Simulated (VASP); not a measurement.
Here is the system:

```yaml
crystal:
  lattice:
    - [0.00000, 2.17000, 2.17000]
    - [2.17000, 0.00000, 2.17000]
    - [2.17000, 2.17000, 0.00000]
  atoms:
    - { symbol: Be, position: [0.25000, 0.25000, 0.25000] }
    - { symbol: Be, position: [0.75000, 0.75000, 0.75000] }
    - { symbol: C, position: [0.00000, 0.00000, 0.00000] }
```

Level of theory: PBE GGA, VASP's PBE PAW potentials (set 64) (plane waves; VASP 6.6.1). Numerical set-up: 520 eV cut-off, 8×8×8 Γ-centred mesh, Fermi-Dirac smearing of 0.010 eV, potentials Be C.

Problem. Give the stress tensor in GPa (positive for a compressed cell).

Solution. 
```
-1.21   0.00   0.00
 0.00  -1.21   0.00
 0.00   0.00  -1.21
```
The pressure is its mean diagonal, -1.21 GPa.

The compound is Be2C in the antifluorite structure. The cell was not relaxed at this level. The run is one of a series of settings (ISMEAR = -1, SIGMA = 0.01 against the base run), some of them coarse on purpose.
